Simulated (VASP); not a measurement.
Level of theory: PBE GGA, VASP's PBE PAW potentials (set 64) (plane waves; VASP 6.6.1).

VASP input:

**INCAR**
```
ALGO = Normal
EDIFF = 1E-6
ENCUT = 400
GGA = PE
ISIF = 2
ISMEAR = 1
LASPH = .True.
LCHARG = .False.
LMAXMIX = 6
LREAL = .False.
LWAVE = .False.
NELM = 100
PREC = Accurate
SIGMA = 0.1
SYSTEM = Cu3Au
```

### KPOINTS
```
Regular mesh
0
G
 7 7 7
0 0 0
```

**POSCAR**
```
Cu3Au
3.8250
  1.0000000000   0.0000000000   0.0000000000
  0.0000000000   1.0000000000   0.0000000000
  0.0000000000   0.0000000000   1.0000000000
Cu Au
3 1
Cartesian
  0.0000000000   0.5000000000   0.5000000000
  0.5000000000   0.0000000000   0.5000000000
  0.5000000000   0.5000000000   0.0000000000
  0.0000000000   0.0000000000   0.0000000000
```

POTCAR, in this order: Cu Au (PBE.64 set). Program: vasp_std.

Output of the run:

### OSZICAR
```
       N       E                     dE             d eps       ncg     rms          rms(c)
DAV:   1     0.328189236245E+03    0.32819E+03   -0.17373E+04  1072   0.223E+03
DAV:   2     0.144794298161E+02   -0.31371E+03   -0.30560E+03  1046   0.407E+02
DAV:   3    -0.161061878128E+02   -0.30586E+02   -0.29190E+02  1316   0.163E+02
DAV:   4    -0.171271661247E+02   -0.10210E+01   -0.10052E+01  1424   0.317E+01
DAV:   5    -0.171414822864E+02   -0.14316E-01   -0.14305E-01  1470   0.307E+00    0.146E+01
DAV:   6    -0.158430641658E+02    0.12984E+01   -0.28170E+01  1188   0.118E+02    0.775E+00
DAV:   7    -0.145778041338E+02    0.12653E+01   -0.73906E+00  1278   0.886E+01    0.436E+00
DAV:   8    -0.145886067796E+02   -0.10803E-01   -0.52228E-01  1394   0.747E+00    0.305E+00
DAV:   9    -0.146009384953E+02   -0.12332E-01   -0.36582E-01  1620   0.143E+01    0.214E+00
DAV:  10    -0.145613185049E+02    0.39620E-01   -0.19185E-01  1656   0.119E+01    0.185E-01
DAV:  11    -0.145624714675E+02   -0.11530E-02   -0.17744E-02  1544   0.164E+00    0.227E-01
DAV:  12    -0.145623190234E+02    0.15244E-03   -0.35452E-04  1562   0.233E-01    0.941E-02
DAV:  13    -0.145622707442E+02    0.48279E-04   -0.20792E-04  1492   0.143E-01    0.224E-02
DAV:  14    -0.145622701713E+02    0.57288E-06   -0.14454E-05  1190   0.379E-02    0.130E-02
DAV:  15    -0.145622700397E+02    0.13161E-06   -0.50752E-07   590   0.940E-03
   1 F= -.14562270E+02 E0= -.14561537E+02  d E =-.219941E-02
```

File OUTCAR:
```
------------------------ aborting loop because EDIFF is reached ----------------------------------------
  FORCE on cell =-STRESS in cart. coord.  units (eV):
  Direction    XX          YY          ZZ          XY          YZ          ZX
  --------------------------------------------------------------------------------------
  Total       -1.6684233     -1.6684233     -1.6684233      0.0000000      0.0000000      0.0000000
  in kB      -47.7663992    -47.7663992    -47.7663992      0.0000000      0.0000000      0.0000000
  external PRESSURE =     -47.7663992 kB  Pullay stress =       0.0000000 kB
  volume of cell :       55.96
      direct lattice vectors                 reciprocal lattice vectors
     3.825000000  0.000000000  0.000000000     0.261437908  0.000000000  0.000000000
     0.000000000  3.825000000  0.000000000     0.000000000  0.261437908  0.000000000
     0.000000000  0.000000000  3.825000000     0.000000000  0.000000000  0.261437908
  FREE ENERGIE OF THE ION-ELECTRON SYSTEM (eV)
  ---------------------------------------------------
  free  energy   TOTEN  =       -14.5622700397 eV

  energy  without entropy=      -14.5600706292  energy(sigma->0) =      -14.56153690
```
(Selected blocks of OUTCAR.)

The compound is Cu3Au in the L1_2 structure. The cell was not relaxed at this level.
